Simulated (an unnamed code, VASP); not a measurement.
## TiO2 in two plane-wave programs

Aim: how closely do two programs agree when they are given the same cell, functional and k mesh? The cell is taken from a series of runs on this material, whose earlier steps may have relaxed, scaled, displaced or heated it; both programs get it as it stands.

Method: plane waves, with VASP 6.6.1 beside it; LDA, in the unnamed code.

## 1. Set-up

The cell holds 3 atoms: 1 Ti and 2 O. Its edges and angles: a = 2.934 Å, b = 2.934 Å, c = 28.308 Å, α = 90.0°, β = 90.0°, γ = 120.0°. Vacuum lies along c.

Structure file:

```xyz
3
Lattice="2.9344 0.0000 0.0000 -1.4672 2.5413 0.0000 0.0000 0.0000 28.3080" Properties=species:S:1:pos:R:3
Ti    0.0000    0.0000   10.0000
O     0.0000    1.6942   10.9512
O     1.4672    0.8471    9.0488
```

## 2. VASP: zone-centre phonons, LDA

Second derivatives magnify differences that forces hide, and they need a tight electronic threshold.

Lines of VASP's logs that name or quote its potential files are left out.

INCAR reads:

```
SYSTEM = TiO2
PREC = Accurate
ENCUT = 600
EDIFF = 1E-08
NELM = 120
ISMEAR = 0
SIGMA = 0.01
LREAL = .FALSE.
ALGO = Normal
GGA = PW92
NBANDS = 18
LASPH = .TRUE.
LORBIT = 11
LWAVE = .FALSE.
LCHARG = .FALSE.
ISIF = 2
IBRION = 8
LEPSILON = .TRUE.
GGA_COMPAT = .FALSE.
EFERMI = MIDGAP
NELMDL = -8
KPAR = 2
```

POSCAR reads:

```
TiO2
1.0
    2.9343845034      0.0000000000      0.0000000000
   -1.4671922517      2.5412515245      0.0000000000
    0.0000000000      0.0000000000     28.3080000000
Ti O
1 2
Direct
    0.0000000000      0.0000000000      0.3532570298
    0.3333333333      0.6666666667      0.3868583280
    0.6666666667      0.3333333333      0.3196557316
```

KPOINTS reads:

```
Automatic mesh
0
Gamma
9 9 1
0 0 0
```

The projector-augmented-wave data sets are Ti_sv and O (LDA family, release 64).

Command:

```sh
mpirun -np 2 vasp_std
```

Numbers of over 12 decimals in the logs are rounded to 6 here.

What it wrote:

```text
[banner, memory and clock lines left out]
running    2 mpi-ranks, on    1 nodes
 distrk:  each k-point on    1 cores,    2 groups
 distr:  one band on    1 cores,    1 groups

 POSCAR found type information on POSCAR TiO
 POSCAR found :  2 types and       3 ions
|                                                                             |
|               ----> ADVICE to this user running VASP <----                  |
|                                                                             |
|     You enforced a specific xc type in the INCAR file but a different       |
|     [... a line on the potential file left out ...]
|     I HOPE YOU KNOW WHAT YOU ARE DOING!                                     |
|                                                                             |

 LDA part: xc-table for (Slater(with rela. corr.)+PW92), standard interpolation
 POSCAR, INCAR and KPOINTS ok, starting setup
 FFT: planning ... GRIDC
 FFT: planning ... GRID_SOFT
 FFT: planning ... GRID
 WAVECAR not read
 entering main loop
       N       E                     dE             d eps       ncg     rms          rms(c)
DAV:   1     0.236689716396E+03    0.23669E+03   -0.12504E+04   528   0.119E+03
DAV:   2    -0.471662007184E+00   -0.23716E+03   -0.22812E+03   582   0.305E+02
DAV:   3    -0.353917697236E+02   -0.34920E+02   -0.34806E+02   660   0.122E+02
DAV:   4    -0.367344338027E+02   -0.13427E+01   -0.13404E+01   614   0.224E+01
DAV:   5    -0.368040742341E+02   -0.69640E-01   -0.69630E-01   654   0.401E+00
DAV:   6    -0.368047468526E+02   -0.67262E-03   -0.67260E-03   628   0.467E-01
DAV:   7    -0.368047731843E+02   -0.26332E-04   -0.26331E-04   672   0.675E-02
DAV:   8    -0.368047733501E+02   -0.16577E-06   -0.16571E-06   638   0.703E-03    0.228E+01
DAV:   9    -0.296290039865E+02    0.71758E+01   -0.47712E+01   560   0.812E+01    0.940E+00
DAV:  10    -0.291122442538E+02    0.51676E+00   -0.12126E+01   542   0.337E+01    0.748E+00
DAV:  11    -0.293308990953E+02   -0.21865E+00   -0.55034E+00   460   0.276E+01    0.723E+00
DAV:  12    -0.288596874060E+02    0.47121E+00   -0.22849E+00   468   0.157E+01    0.124E+00
DAV:  13    -0.288627176486E+02   -0.30302E-02   -0.47247E-02   508   0.186E+00    0.115E+00
DAV:  14    -0.288714796323E+02   -0.87620E-02   -0.10444E-01   504   0.204E+00    0.119E+00
[...]
DAV:  26    -0.288540903925E+02   -0.52457E-05   -0.70909E-07   584   0.689E-03    0.946E-04
DAV:  27    -0.288540939005E+02   -0.35080E-05   -0.70793E-08   526   0.135E-03    0.800E-04
DAV:  28    -0.288540952416E+02   -0.13411E-05   -0.63073E-08   506   0.212E-03    0.107E-03
DAV:  29    -0.288540956243E+02   -0.38269E-06   -0.61583E-08   528   0.176E-03    0.230E-04
DAV:  30    -0.288540957779E+02   -0.15366E-06   -0.31537E-09   364   0.564E-04    0.559E-05
DAV:  31    -0.288540958524E+02   -0.74418E-07   -0.71991E-10   336   0.238E-04    0.496E-05
DAV:  32    -0.288540958670E+02   -0.14615E-07    0.67276E-11   332   0.103E-04    0.539E-05
DAV:  33    -0.288540958721E+02   -0.50800E-08    0.15756E-10   302   0.864E-05
   1 F= -.28854096E+02 E0= -.28854096E+02  d E =0.000000E+00
 Linear response reoptimize wavefunctions to high precision
DAV:   1    -0.288540958771E+02   -0.50209E-08    0.17303E-10   338   0.530E-05
DAV:   2    -0.288540958770E+02    0.61846E-10    0.21551E-10   296   0.210E-05
 Linear response G [H, r] |phi>, progress :
  Direction:   1
       N       E                     dE             d eps       ncg     rms
RMM:   1    -0.107374753504E+03   -0.10737E+03   -0.17841E+03   495   0.858E+02
RMM:   2    -0.910950712947E+02    0.16280E+02   -0.66415E+01   798   0.755E+01
RMM:   3    -0.935733699203E+02   -0.24783E+01   -0.19767E+01  1034   0.250E+01
RMM:   4    -0.942455227030E+02   -0.67215E+00   -0.34805E+00  1129   0.102E+01
[...]
RMM:   7    -0.655343250312E+00   -0.62606E-03   -0.94574E-05  1891   0.501E-02    0.781E-03
RMM:   8    -0.655173853812E+00    0.16940E-03   -0.32425E-05  2078   0.259E-02    0.216E-03
RMM:   9    -0.655003980480E+00    0.16987E-03   -0.27903E-05  2007   0.174E-02    0.344E-03
RMM:  10    -0.655105569329E+00   -0.10159E-03   -0.13812E-05  1921   0.105E-02    0.647E-04
RMM:  11    -0.655124708173E+00   -0.19139E-04   -0.10346E-05  2226   0.663E-03    0.143E-04
RMM:  12    -0.655131517664E+00   -0.68095E-05   -0.91849E-06  2237   0.432E-03    0.139E-04
RMM:  13    -0.655135859347E+00   -0.43417E-05   -0.45953E-06  2171   0.307E-03    0.214E-04
RMM:  14    -0.655126781230E+00    0.90781E-05   -0.32690E-06  2068   0.247E-03    0.128E-04
RMM:  15    -0.655126654208E+00    0.12702E-06   -0.23669E-06  2293   0.187E-03    0.161E-04
RMM:  16    -0.655127521828E+00   -0.86762E-06   -0.58288E-06  2214   0.148E-03    0.171E-04
RMM:  17    -0.655128519446E+00   -0.99762E-06   -0.63797E-06  2118   0.123E-03    0.165E-04
RMM:  18    -0.655128917719E+00   -0.39827E-06   -0.52309E-06  2243   0.103E-03    0.179E-04
 first order change of Fermi-energy   0.11526E-02
 force on displaced ion       1 direction 1 :  -3.586   0.000   0.000
 Born effective charge ion    1 direction 1 :   7.016   0.000   0.000
 Linear response progress:
  Degree of freedom:   2/  4
       N       E                     dE             d eps       ncg     rms          rms(c)
[...]
RMM:   3    -0.973326151124E+00    0.45417E-02   -0.28045E-02   816   0.996E-01    0.173E-01
RMM:   4    -0.972072033489E+00    0.12541E-02   -0.19740E-02   827   0.645E-01    0.610E-02
RMM:   5    -0.972978037148E+00   -0.90600E-03   -0.35619E-03   891   0.258E-01    0.362E-02
RMM:   6    -0.973886344044E+00   -0.90831E-03   -0.32240E-04   880   0.933E-02    0.209E-02
RMM:   7    -0.975088048682E+00   -0.12017E-02   -0.76728E-05   823   0.611E-02    0.138E-02
RMM:   8    -0.974687371238E+00    0.40068E-03   -0.48388E-05   835   0.407E-02    0.326E-03
RMM:   9    -0.974759177876E+00   -0.71807E-04   -0.47052E-05   848   0.233E-02    0.260E-03
RMM:  10    -0.974720773618E+00    0.38404E-04    0.67713E-05   896   0.148E-02    0.103E-03
RMM:  11    -0.974726513965E+00   -0.57403E-05   -0.49340E-05   972   0.829E-03    0.458E-04
RMM:  12    -0.974712534547E+00    0.13979E-04   -0.64448E-05   932   0.589E-03    0.768E-04
RMM:  13    -0.974718003164E+00   -0.54686E-05   -0.15345E-05   945   0.365E-03    0.522E-04
RMM:  14    -0.974745531903E+00   -0.27529E-04   -0.24857E-05   898   0.318E-03    0.315E-04
[...]
RMM:  30    -0.974736243779E+00    0.11123E-06    0.14902E-07   808   0.531E-05    0.376E-06
RMM:  31    -0.974736327580E+00   -0.83801E-07   -0.15950E-06   785   0.457E-05    0.474E-06
RMM:  32    -0.974736329750E+00   -0.21697E-08   -0.16591E-06   769   0.397E-05    0.534E-06
RMM:  33    -0.974736269852E+00    0.59897E-07   -0.17548E-07   817   0.347E-05    0.575E-06
RMM:  34    -0.974736200195E+00    0.69658E-07    0.65343E-07   777   0.306E-05    0.649E-06
RMM:  35    -0.974736307012E+00   -0.10682E-06   -0.79778E-07   754   0.271E-05    0.693E-06
RMM:  36    -0.974736249639E+00    0.57373E-07   -0.13800E-07   741   0.243E-05    0.714E-06
RMM:  37    -0.974736243008E+00    0.66303E-08    0.35842E-07   783   0.220E-05    0.717E-06
 first order change of Fermi-energy  -0.11817E-04
 force on displaced ion       1 direction 3 :   0.000   0.000 -29.761
 Born effective charge ion    1 direction 3 :   0.000   0.000   0.773
 Linear response progress:
  Degree of freedom:   3/  4
       N       E                     dE             d eps       ncg     rms          rms(c)
RMM:   1    -0.366880629613E+00   -0.36688E+00    0.11737E-01  3423   0.410E+00
RMM:   2    -0.349502479762E+00    0.17378E-01   -0.16975E-02  2808   0.108E+00    0.192E-01
RMM:   3    -0.351375315367E+00   -0.18728E-02   -0.45341E-03  3271   0.363E-01    0.103E-01
RMM:   4    -0.353076634316E+00   -0.17013E-02   -0.12720E-03  3252   0.209E-01    0.233E-02
RMM:   5    -0.353300071468E+00   -0.22344E-03   -0.42672E-04  3721   0.944E-02    0.643E-03
RMM:   6    -0.353299678402E+00    0.39307E-06   -0.98501E-05  3656   0.418E-02    0.426E-03
RMM:   7    -0.353255052392E+00    0.44626E-04   -0.10882E-05  3600   0.221E-02    0.179E-03
RMM:   8    -0.353266397688E+00   -0.11345E-04   -0.14466E-06  3701   0.123E-02    0.848E-04
RMM:   9    -0.353273788764E+00   -0.73911E-05    0.86960E-06  3768   0.668E-03    0.433E-04
RMM:  10    -0.353276667912E+00   -0.28791E-05    0.67187E-07  3702   0.379E-03    0.233E-04
RMM:  11    -0.353275216331E+00    0.14516E-05    0.25272E-06  3771   0.218E-03    0.627E-05
RMM:  12    -0.353275104478E+00    0.11185E-06    0.99465E-07  3790   0.125E-03    0.584E-05
RMM:  13    -0.353275133778E+00   -0.29300E-07    0.40323E-07  3708   0.720E-04    0.390E-05
RMM:  14    -0.353275034881E+00    0.98897E-07   -0.11044E-07  3693   0.437E-04    0.376E-05
RMM:  15    -0.353275023255E+00    0.11626E-07    0.30563E-09  3820   0.257E-04    0.241E-05
RMM:  16    -0.353274926414E+00    0.96840E-07    0.15454E-08  3656   0.162E-04    0.110E-05
RMM:  17    -0.353274935362E+00   -0.89478E-08   -0.22346E-07  3744   0.106E-04    0.118E-05
RMM:  18    -0.353274932572E+00    0.27903E-08   -0.11639E-08  3728   0.706E-05    0.628E-06
 first order change of Fermi-energy  -0.38840E+00
 force on displaced ion       2 direction 1 :  -8.830   0.000   0.002
 Born effective charge ion    2 direction 1 :  -3.509  -0.000  -0.000
 Linear response progress:
  Degree of freedom:   4/  4
       N       E                     dE             d eps       ncg     rms          rms(c)
RMM:   1    -0.413209990407E+00   -0.41321E+00    0.11918E-01   953   0.391E+00
RMM:   2    -0.396338757907E+00    0.16871E-01   -0.15493E-02   836   0.942E-01    0.289E-01
RMM:   3    -0.397218258095E+00   -0.87950E-03   -0.25595E-03   864   0.309E-01    0.160E-01
RMM:   4    -0.398278090159E+00   -0.10598E-02   -0.16026E-03   837   0.249E-01    0.709E-02
RMM:   5    -0.398401759626E+00   -0.12367E-03   -0.40514E-04   924   0.130E-01    0.269E-02
RMM:   6    -0.398218684799E+00    0.18307E-03   -0.13553E-04   955   0.716E-02    0.110E-02
RMM:   7    -0.398182787364E+00    0.35897E-04   -0.45156E-05   966   0.383E-02    0.114E-02
RMM:   8    -0.398087522419E+00    0.95265E-04   -0.52483E-06   875   0.264E-02    0.365E-03
RMM:   9    -0.398106687839E+00   -0.19165E-04   -0.57880E-06   989   0.133E-02    0.140E-03
RMM:  10    -0.398063409270E+00    0.43279E-04   -0.54439E-06   934   0.102E-02    0.223E-03
RMM:  11    -0.398062409725E+00    0.99954E-06   -0.69408E-06   967   0.544E-03    0.723E-04
RMM:  12    -0.398050797206E+00    0.11613E-04    0.23857E-06   969   0.329E-03    0.246E-04
RMM:  13    -0.398048339050E+00    0.24582E-05    0.33521E-06  1029   0.201E-03    0.326E-04
RMM:  14    -0.398047983442E+00    0.35561E-06    0.27106E-06   973   0.115E-03    0.244E-04
[...]
RMM:  20    -0.398045216449E+00    0.63851E-07   -0.65375E-07   980   0.877E-05    0.335E-06
RMM:  21    -0.398045210264E+00    0.61859E-08   -0.18527E-07   962   0.652E-05    0.358E-06
RMM:  22    -0.398045193632E+00    0.16632E-07   -0.39239E-07   967   0.522E-05    0.128E-06
RMM:  23    -0.398045185634E+00    0.79978E-08   -0.43199E-07  1001   0.393E-05    0.712E-07
RMM:  24    -0.398045184565E+00    0.10692E-08   -0.45488E-07   988   0.314E-05    0.494E-07
RMM:  25    -0.398045184957E+00   -0.39208E-09   -0.39094E-07   955   0.268E-05    0.307E-07
RMM:  26    -0.398045185094E+00   -0.13758E-09   -0.55858E-07   931   0.246E-05    0.256E-07
RMM:  27    -0.398045185863E+00   -0.76819E-09   -0.39523E-07   855   0.237E-05    0.929E-08
 first order change of Fermi-energy  -0.20117E+01
 force on displaced ion       2 direction 3 :  -0.000   0.000 -18.215
 Born effective charge ion    2 direction 3 :   0.000   0.000  -0.387
 Born effective charges drift removed
 Linear response finished
```

(Continued in part 2 of 2.)

[Lines on the potential files, build, host, timing and source positions are cut from VASP's logs without a mark.]

[Logs are printed without paths, hosts, clocks, repeated set-up lines and the standing remarks that a program may print on its own settings, such as how far it seeks lower states.]

[Hosts, paths, dates, database ids (printed as entryN), source tags and the programs' standing remarks are cut or masked in the printed files.]

[VASP runs that did not converge can be left out without a line of their own.]
